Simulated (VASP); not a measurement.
VASP runs on CdS (wurtzite) share one base input (PBE GGA, plane waves, VASP's PBE PAW potentials (set 64)) and change the settings named in each case.

**POSCAR**
```
CdS
13.440
  0.1540178571  -0.2667667411   0.0000000000
  0.1540178571   0.2667667411   0.0000000000
  0.0000000000   0.0000000000   0.5000000000
Cd S
2 2
direct
  0.6666670000   0.3333330000   0.5000000000
  0.3333330000   0.6666670000   0.0000000000
  0.6666670000   0.3333330000   0.8770000000
  0.3333330000   0.6666670000   0.3770000000
```

**KPOINTS**
```
Automatic mesh
0
Gamma
5 5 3
0 0 0
```

**INCAR**
```
SIGMA=0.05   # width (eV)
LWAVE=.FALSE.
EDIFF=1E-7   # SCF stop (eV)
ISMEAR=0   # Gaussian
ALGO=Normal   # blocked Davidson
LREAL=.FALSE.   # projection in real space or not
NELM=100
SYSTEM=CdS
PREC=Accurate
LMAXMIX=4   # l cut-off of mixed one-centre charges
LCHARG=.FALSE.
GGA=PE
ISIF=2   # forces and stress, cell fixed
LASPH=.TRUE.   # aspherical one-centre terms
ENCUT=550   # plane-wave cut-off (eV)
```

POTCAR, in this order: Cd S (PBE.64 set). Program: vasp_std.

```json
[
 {"change": "base run", "P (GPa)": "2.90", "electronic steps": "16"},
 {"change": "LOPTICS = .TRUE., NBANDS = 19, NEDOS = 601", "P (GPa)": "2.90", "electronic steps": "16"},
 {"change": "LOPTICS = .TRUE., NBANDS = 20, NEDOS = 601", "P (GPa)": "2.91", "electronic steps": "17"},
 {"change": "LOPTICS = .TRUE., NBANDS = 22, NEDOS = 601", "P (GPa)": "2.90", "electronic steps": "16"},
 {"change": "LOPTICS = .TRUE., NBANDS = 26, NEDOS = 601", "P (GPa)": "2.90", "electronic steps": "16"},
 {"change": "LOPTICS = .TRUE., NBANDS = 34, NEDOS = 601", "P (GPa)": "2.89", "electronic steps": "15"},
 {"change": "LOPTICS = .TRUE., NBANDS = 50, NEDOS = 601", "P (GPa)": "2.90", "electronic steps": "15"},
 {"change": "LOPTICS = .TRUE., NBANDS = 82, NEDOS = 601", "P (GPa)": "2.90", "electronic steps": "15"},
 {"change": "LOPTICS = .TRUE., NBANDS = 146, NEDOS = 601", "P (GPa)": "2.90", "electronic steps": "14"}
]
```

The compound is CdS in the wurtzite structure. The cell was not relaxed at this level.
